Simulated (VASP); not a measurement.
# A VASP study of B3Ru7 (r2SCAN): structure first, properties next, part 3 of 8

Aim: relax B3Ru7, then compute properties on the relaxed cell. The start is a cell from a database of measured crystal structures.

VASP 6.6.1; r2SCAN; plane waves and PAW (B, Ru_pv).

Still holding for the runs below: The k-mesh is coarse for a metal.

So far. Step 2 (Full relaxation (r2SCAN)): It ends with a largest force of 0.007 eV/Å and a pressure of 0.01 GPa. The volume lies -0.1 % from that of the database's start, which holds the thermal and zero-point expansion of its experiment. Step 3 (Single point with fields (r2SCAN)): In this run the pressure is 0.00 GPa, small enough to go on.

### Step 4. Bands along the symmetry lines (r2SCAN)

Levels along the symmetry lines show where the bands peak and cross; KPOINTS_OPT computes them in the converged potential.

INCAR

```
SYSTEM = B3Ru7
PREC = Accurate
ENCUT = 420
EDIFF = 1E-06
NELM = 100
ISMEAR = 1
SIGMA = 0.2
LREAL = .FALSE.
ALGO = Normal
METAGGA = R2SCAN
LASPH = .TRUE.
NBANDS = 156
LORBIT = 11
LWAVE = .FALSE.
LCHARG = .FALSE.
KPAR = 4
NCORE = 2
```

POSCAR

```
B3Ru7
1.0
    7.4674789481      0.0000000000      0.0000000000
   -3.7337394741      6.4670264713      0.0000000000
    0.0000000000      0.0000000000      4.7044714096
B Ru
6 14
Direct
    0.8108905491      0.1891094509      0.3323208039
    0.6217810981      0.8108905491      0.8323208039
    0.8108905491      0.6217810981      0.3323208039
    0.1891094509      0.8108905491      0.8323208039
    0.3782189019      0.1891094509      0.3323208039
    0.1891094509      0.3782189019      0.8323208039
    0.3333333333      0.6666666667      0.0720559847
    0.6666666667      0.3333333333      0.5720559847
    0.5431807102      0.4568192898      0.0701229320
    0.0863614203      0.5431807102      0.5701229320
    0.5431807102      0.0863614203      0.0701229320
    0.4568192898      0.5431807102      0.5701229320
    0.9136385797      0.4568192898      0.0701229320
    0.4568192898      0.9136385797      0.5701229320
    0.1221944504      0.8778055496      0.2442042692
    0.2443889008      0.1221944504      0.7442042692
    0.1221944504      0.2443889008      0.2442042692
    0.8778055496      0.1221944504      0.7442042692
    0.7556110992      0.8778055496      0.2442042692
    0.8778055496      0.7556110992      0.7442042692
```

KPOINTS

```
Automatic mesh
0
Gamma
3 3 4
0 0 0
```

KPOINTS_OPT

```
Line mode
12
Line-mode
Reciprocal
  0.00000000   0.00000000   0.00000000 GAMMA
  0.50000000   0.00000000   0.00000000 M

  0.50000000   0.00000000   0.00000000 M
  0.33333333   0.33333333   0.00000000 K

  0.33333333   0.33333333   0.00000000 K
  0.00000000   0.00000000   0.00000000 GAMMA

  0.00000000   0.00000000   0.00000000 GAMMA
  0.00000000   0.00000000   0.50000000 A

  0.00000000   0.00000000   0.50000000 A
  0.50000000   0.00000000   0.50000000 L

  0.50000000   0.00000000   0.50000000 L
  0.33333333   0.33333333   0.50000000 H

  0.33333333   0.33333333   0.50000000 H
  0.00000000   0.00000000   0.50000000 A

  0.50000000   0.00000000   0.50000000 L
  0.50000000   0.00000000   0.00000000 M

  0.33333333   0.33333333   0.00000000 K
  0.33333333   0.33333333   0.50000000 H
```

Potentials, in the order of the species: B and Ru_pv (PBE family, release 64).

Started as:

```
$ mpirun -np 8 vasp_std
```

What it wrote:

```text
[banner, memory and clock lines left out]
running    8 mpi-ranks, on    1 nodes
 distrk:  each k-point on    2 cores,    4 groups
 distr:  one band on    2 cores,    1 groups

 POSCAR found type information on POSCAR B Ru
 POSCAR found :  2 types and      20 ions
 [... a notice as in an earlier step ...]

 [... a notice as in an earlier step ...]

 LDA part: xc-table for (None), standard interpolation
 POSCAR, INCAR and KPOINTS ok, starting setup
 FFT: planning ... GRIDC
 FFT: planning ... GRID_SOFT
 FFT: planning ... GRID
 WAVECAR not read
 entering main loop
       N       E                     dE             d eps       ncg     rms          rms(c)
DAV:   1     0.228085226523E+04    0.22809E+04   -0.10892E+05  2880   0.132E+03
DAV:   2    -0.371938519024E+03   -0.26528E+04   -0.25231E+04  2904   0.467E+02
DAV:   3    -0.485401525584E+03   -0.11346E+03   -0.10881E+03  3096   0.104E+02
DAV:   4    -0.487325968710E+03   -0.19244E+01   -0.19174E+01  3152   0.120E+01
DAV:   5    -0.487432049994E+03   -0.10608E+00   -0.10602E+00  4120   0.219E+00    0.773E+01
DAV:   6    -0.402145717722E+03    0.85286E+02   -0.10424E+02  3072   0.413E+01    0.721E+00
DAV:   7    -0.402795910249E+03   -0.65019E+00   -0.95643E+00  3160   0.809E+00    0.694E+00
DAV:   8    -0.402977660946E+03   -0.18175E+00   -0.75586E-01  3200   0.455E+00    0.462E+00
DAV:   9    -0.402863784896E+03    0.11388E+00   -0.42850E-01  3152   0.385E+00    0.202E+00
DAV:  10    -0.402826839459E+03    0.36945E-01   -0.10774E-01  3300   0.164E+00    0.655E-01
DAV:  11    -0.402825466918E+03    0.13725E-02   -0.19911E-02  3304   0.798E-01    0.332E-01
DAV:  12    -0.402826776046E+03   -0.13091E-02   -0.29416E-03  3220   0.244E-01    0.157E-01
DAV:  13    -0.402826943375E+03   -0.16733E-03   -0.56111E-04  3284   0.841E-02    0.428E-02
DAV:  14    -0.402826931650E+03    0.11725E-04   -0.43397E-05  3492   0.285E-02    0.177E-02
DAV:  15    -0.402826926666E+03    0.49847E-05   -0.62492E-06  2932   0.833E-03    0.338E-03
DAV:  16    -0.402826926993E+03   -0.32707E-06   -0.60501E-07  2032   0.287E-03
   1 F= -.40282693E+03 E0= -.40282249E+03  d E =-.133165E-01
 Start KPOINTS_OPT (optional k-point list driver)
k-point batch [1-9\108]
       N       E                     dE             ncg
DAV:   1     0.993236095324E+04    0.14834E+04     2880
DAV:   2    -0.139941336298E+05   -0.23926E+05     2876
DAV:   3    -0.149977573055E+05   -0.10036E+04     3100
DAV:   4    -0.150164655443E+05   -0.18708E+02     3296
DAV:   5    -0.150173545173E+05   -0.88897E+00     3800
DAV:   6    -0.150173830817E+05   -0.28564E-01     3544
DAV:   7    -0.150173840517E+05   -0.97009E-03     3872
DAV:   8    -0.150173840887E+05   -0.36910E-04     2832
DAV:   9    -0.150173840903E+05   -0.16538E-05     2392
DAV:  10    -0.150173840904E+05   -0.56662E-07     2080
[...]
k-point batch [100-108\108]
       N       E                     dE             ncg
DAV:   1     0.989523432684E+04   -0.28512E+05     2880
DAV:   2    -0.139691153640E+05   -0.23864E+05     2876
DAV:   3    -0.149586953319E+05   -0.98958E+03     3108
DAV:   4    -0.149763505516E+05   -0.17655E+02     3320
DAV:   5    -0.149772176920E+05   -0.86714E+00     3864
DAV:   6    -0.149772422910E+05   -0.24599E-01     3528
DAV:   7    -0.149772429397E+05   -0.64867E-03     3816
DAV:   8    -0.149772429627E+05   -0.23083E-04     2792
DAV:   9    -0.149772429636E+05   -0.85435E-06     2408
```

Elapsed: 11 min, on 8 MPI ranks of Intel Xeon Platinum 8559C (Emerald Rapids), shared host; peak memory 3.2 GiB; 81 min of CPU time.

Parts of OUTCAR (step 4):

```text
 Found      9 irreducible k-points:

   k-points           NKPTS =      9   k-points in BZ     NKDIM =      9   number of bands    NBANDS=    156

   NELECT =     214.0000    total number of electrons

 E-fermi :  12.1220

 k-point     2 :       0.3333   -0.0000    0.0000
  band No.  band energies     occupation
    ...
    104      11.5526      2.00043
    105      11.7815      2.03688
    106      11.8307      2.05910
    107      12.0250      1.72317
    108      12.0654      1.45793
    109      12.4055     -0.06223
    110      12.4508     -0.04209
    111      12.4593     -0.03828
    112      12.5480     -0.01027
    113      12.6007     -0.00368
    ...

 k-point     3 :       0.3333    0.3333    0.0000
  band No.  band energies     occupation
    ...
    102      11.0398      2.00000
    103      11.5952      2.00125
    104      11.5952      2.00125
    105      11.7095      2.01300
    106      11.9531      2.00105
    107      12.2144      0.30273
    108      12.2144      0.30272
    109      12.4512     -0.04191
    110      12.5264     -0.01487
    111      12.5264     -0.01487
    ...

  Total       -0.0143591     -0.0143591      0.0386245      0.0000000     -0.0000000      0.0000000
  in kB       -0.1012622     -0.1012622      0.2723854      0.0000000     -0.0000000      0.0000000
  external PRESSURE =       0.0232870 kB  Pullay stress =       0.0000000 kB

 POSITION                                       TOTAL-FORCE (eV/Angst)
 -----------------------------------------------------------------------------------
      5.34922      1.22298      1.56339         0.001220     -0.000704      0.000283
      1.61548      5.24405      3.91563         0.001220      0.000704      0.000283
      3.73374      4.02107      1.56339        -0.000000      0.001408      0.000283
     -1.61548      5.24405      3.91563        -0.001220      0.000704      0.000283
      2.11826      1.22298      1.56339        -0.001220     -0.000704      0.000283
     -0.00000      2.44595      3.91563         0.000000     -0.001408      0.000283
     -0.00000      4.31135      0.33899        -0.000000      0.000000     -0.006445
      3.73374      2.15568      2.69122        -0.000000      0.000000     -0.006445
      2.35055      2.95426      0.32989        -0.001014      0.000585      0.000987
     -1.38319      3.51276      2.68213        -0.001014     -0.000585      0.000987
      3.73374      0.55850      0.32989         0.000000     -0.001171      0.000987
      1.38319      3.51276      2.68213         0.001014     -0.000585      0.000987
      5.11693      2.95426      0.32989         0.001014      0.000585      0.000987
     -0.00000      5.90852      2.68213        -0.000000      0.001171      0.000987
     -2.36501      5.67679      1.14885         0.000878     -0.000507      0.000879
      1.36873      0.79023      3.50109         0.000878      0.000507      0.000879
     -0.00000      1.58047      1.14885        -0.000000      0.001014      0.000879
      6.09875      0.79023      3.50109        -0.000878      0.000507      0.000879
      2.36501      5.67679      1.14885        -0.000878     -0.000507      0.000879
      3.73374      4.88656      3.50109         0.000000     -0.001014      0.000879
 -----------------------------------------------------------------------------------
    total drift:                               -0.000000      0.000004     -0.003334

  FREE ENERGIE OF THE ION-ELECTRON SYSTEM (eV)
  ---------------------------------------------------
  free  energy   TOTEN  =      -402.8269269928 eV

  energy  without entropy=     -402.8136105007  energy(sigma->0) =     -402.82248816

[... 10 parts as in an earlier step ...]

[... 4 further parts left out ...]
```

Spin-orbit coupling is off here; it would split degenerate levels.

This step gave:

```yaml
bands: 156
pressure: 0.002329 GPa
```

Electronic bands along the path, in eV, zero at the Fermi level; # counts the bands kept:

| point | #57 | #58 | #59 | #60 | #61 | #62 | #63 | #64 |
| --- | --- | --- | --- | --- | --- | --- | --- | --- |
| Γ | -0.69 | -0.62 | -0.62 | -0.55 | 0.22 | 0.30 | 0.30 | 0.34 |
| 0.45 of the way | -0.76 | -0.61 | -0.46 | -0.41 | -0.25 | 0.14 | 0.27 | 0.28 |
| M | -0.65 | -0.49 | -0.31 | -0.21 | 0.07 | 0.10 | 0.18 | 0.18 |
| 0.45 of the way | -0.61 | -0.42 | -0.36 | -0.16 | -0.07 | 0.18 | 0.21 | 0.33 |
| K | -0.53 | -0.53 | -0.41 | -0.17 | 0.09 | 0.09 | 0.33 | 0.40 |
| 0.45 of the way | -0.67 | -0.58 | -0.30 | -0.30 | -0.19 | -0.04 | 0.28 | 0.30 |
| Γ | -0.69 | -0.62 | -0.62 | -0.55 | 0.22 | 0.30 | 0.30 | 0.34 |
| 0.45 of the way | -0.66 | -0.46 | -0.32 | -0.16 | -0.13 | -0.13 | 0.08 | 0.08 |
| A | -0.39 | -0.39 | 0.25 | 0.25 | 0.25 | 0.25 | 0.74 | 0.74 |
| 0.45 of the way | -0.40 | -0.40 | 0.08 | 0.08 | 0.19 | 0.19 | 0.38 | 0.38 |
| L | -0.64 | -0.64 | -0.33 | -0.33 | 0.16 | 0.16 | 0.16 | 0.16 |
| 0.55 of the way | -0.64 | -0.64 | -0.33 | -0.33 | 0.04 | 0.04 | 0.16 | 0.16 |
| H | -0.62 | -0.62 | -0.34 | -0.34 | -0.06 | -0.06 | 0.03 | 0.03 |
| 0.45 of the way | -0.46 | -0.46 | -0.05 | -0.05 | 0.18 | 0.18 | 0.30 | 0.30 |
| A | -0.39 | -0.39 | 0.25 | 0.25 | 0.25 | 0.25 | 0.74 | 0.74 |
| jump to L | -0.64 | -0.64 | -0.33 | -0.33 | 0.16 | 0.16 | 0.16 | 0.16 |
| 0.45 of the way | -0.64 | -0.49 | -0.27 | -0.18 | -0.06 | 0.03 | 0.14 | 0.26 |
| M | -0.65 | -0.49 | -0.31 | -0.21 | 0.07 | 0.10 | 0.18 | 0.18 |
| jump to K | -0.53 | -0.53 | -0.41 | -0.17 | 0.09 | 0.09 | 0.33 | 0.40 |
| 0.45 of the way | -0.45 | -0.34 | -0.34 | -0.05 | 0.01 | 0.04 | 0.04 | 0.14 |
| H | -0.62 | -0.62 | -0.34 | -0.34 | -0.06 | -0.06 | 0.03 | 0.03 |

Of the projections kept (B, Ru), the largest for each band there; the rest of the weight can lie on other orbitals:

| point | #57 | #58 | #59 | #60 | #61 | #62 | #63 | #64 |
| --- | --- | --- | --- | --- | --- | --- | --- | --- |
| Γ | Ru 0.93 | Ru 0.95 | Ru 0.95 | Ru 0.98 | Ru 0.96 | Ru 0.97 | Ru 0.97 | Ru 0.97 |
| M | Ru 0.99 | Ru 0.98 | Ru 0.96 | Ru 0.99 | Ru 0.98 | Ru 0.99 | Ru 0.98 | Ru 0.98 |
| K | Ru 0.98 | Ru 0.98 | Ru 0.98 | Ru 0.95 | Ru 0.99 | Ru 0.99 | Ru 0.99 | Ru 0.98 |
| Γ | Ru 0.93 | Ru 0.95 | Ru 0.95 | Ru 0.98 | Ru 0.96 | Ru 0.97 | Ru 0.97 | Ru 0.97 |
| A | Ru 0.96 | Ru 0.96 | Ru 0.97 | Ru 0.97 | Ru 0.97 | Ru 0.97 | Ru 1.00 | Ru 1.00 |
| L | Ru 0.97 | Ru 0.97 | Ru 0.98 | Ru 0.98 | Ru 0.98 | Ru 0.98 | Ru 0.97 | Ru 0.97 |

There is no gap at this level.

(Continued in part 4 of 8.)

[Lines on the potential files, build, host, timing and source positions are cut from VASP's logs without a mark.]

[Logs are printed without paths, hosts, clocks, repeated set-up lines and the standing remarks that a program may print on its own settings, such as how far it seeks lower states.]

[Hosts, paths, dates, database ids (printed as entryN), source tags and the programs' standing remarks are cut or masked in the printed files.]

[A measured line is paired with the nearest computed mode of its activity, which favours agreement.]

[In band tables of VASP the shares of atoms and orbitals are scaled to a sum of 1 inside the atoms' spheres.]
